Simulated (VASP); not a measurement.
The system is Ti2TeS.

```xyz
4
Lattice="2.5944 -3.5347 0.0000 2.5944 3.5347 0.0000 -1.2440 0.0000 4.7659" Properties=species:S:1:pos:R:3 pbc="T T T"
Ti    2.5944    0.0000    0.0000
Ti    0.0000    0.0000    0.0000
Te   -0.6220    0.0000    2.3830
S     1.9724    0.0000    2.3830
```

The cell was built by a generator and needn't be a form met in nature.

| Property | Result |
| --- | --- |
| Program | VASP 6.6.1 |
| Task | relaxation of cell and atoms |
| Functional | PBE |
| Potentials or basis | VASP PAW PBE potentials, release 64 (Ti_sv, Te, S) |
| Cutoff | 520 eV |
| k mesh | 4 × 4 × 3 |
| Occupations | gaussian, width 0.15 eV |
| Spin | no spin polarisation |

At the start: pressure 6.9 GPa; volume 21.85 Å³/atom.

Where does the relaxation end?

Over 24 steps the energy falls by 443.4 meV/atom and the volume is 22.82 Å³/atom (+4.4 %); space group Fmmm (No. 69, to 0.05 Å).

Step by step:
| step | energy change (eV) | largest force (eV/Å) | pressure (GPa) | volume (Å³) |
| --- | --- | --- | --- | --- |
| 1 | 0.0000 | 0.0000 | 6.91 | 87.41 |
| 2 | -0.0925 | 0.0000 | -8.64 | 99.30 |
| 3 | -0.3572 | 0.0000 | -3.09 | 93.38 |
| 4 | -0.5348 | 0.0000 | -1.96 | 89.80 |
| 5 | -0.7055 | 0.0000 | 1.35 | 84.21 |
| 6 | -0.6255 | 0.0000 | 15.01 | 72.40 |
| 7 | -0.7799 | 0.0000 | 8.59 | 78.74 |
| 8 | -0.8623 | 0.0000 | 6.68 | 78.63 |
| 9 | -1.0420 | 0.0000 | 6.22 | 78.30 |
| 10 | -1.2084 | 0.0000 | 7.09 | 77.26 |
| 11 | -1.2062 | 0.0000 | 7.60 | 76.90 |
| 12 | -1.2822 | 0.0000 | 5.54 | 78.71 |
| 13 | -1.3617 | 0.0000 | -0.40 | 84.34 |
| 14 | -1.4415 | 0.0000 | -0.77 | 85.06 |
| 15 | -1.5575 | 0.0000 | -0.78 | 87.18 |
| 16 | -1.6666 | 0.0000 | 0.13 | 91.20 |
| 17 | -1.6813 | 0.0000 | -0.64 | 91.82 |
| 18 | -1.7300 | 0.0000 | -1.09 | 92.79 |
| 19 | -1.7310 | 0.0000 | -1.00 | 92.48 |
| 20 | -1.7414 | 0.0000 | -0.85 | 92.30 |
| 21 | -1.7570 | 0.0000 | -0.24 | 91.70 |
| 22 | -1.7703 | 0.0000 | -0.06 | 91.47 |
| 23 | -1.7719 | 0.0000 | -0.09 | 91.41 |
| 24 | -1.7736 | 0.0000 | -0.01 | 91.30 |

Final structure:
```
CELL_PARAMETERS angstrom
3.57608 -3.41551 -0.58780
3.57608 3.41551 -0.58780
-2.96282 0.00000 4.22437
ATOMIC_POSITIONS crystal
Ti 0.50000 0.50000 0.00000
Ti 0.00000 0.00000 0.00000
Te 0.00000 0.00000 0.50000
S 0.50000 0.50000 0.50000
```

Caveat: the k mesh is coarse (spacing up to 0.44 Å⁻¹), so the values aren't converged; the relaxation stopped at a loose force limit of 0.08 eV/Å, so its end isn't a converged minimum.

Timing: the PBE cell relaxation behind this (4 atoms in its input) took 3.5 min of wall time on one MPI rank of Intel Xeon 6975P-C (Granite Rapids). Launch command: `mpirun -np 1 vasp_std > vasp.out`. The host was shared with other jobs, which can slow a run.
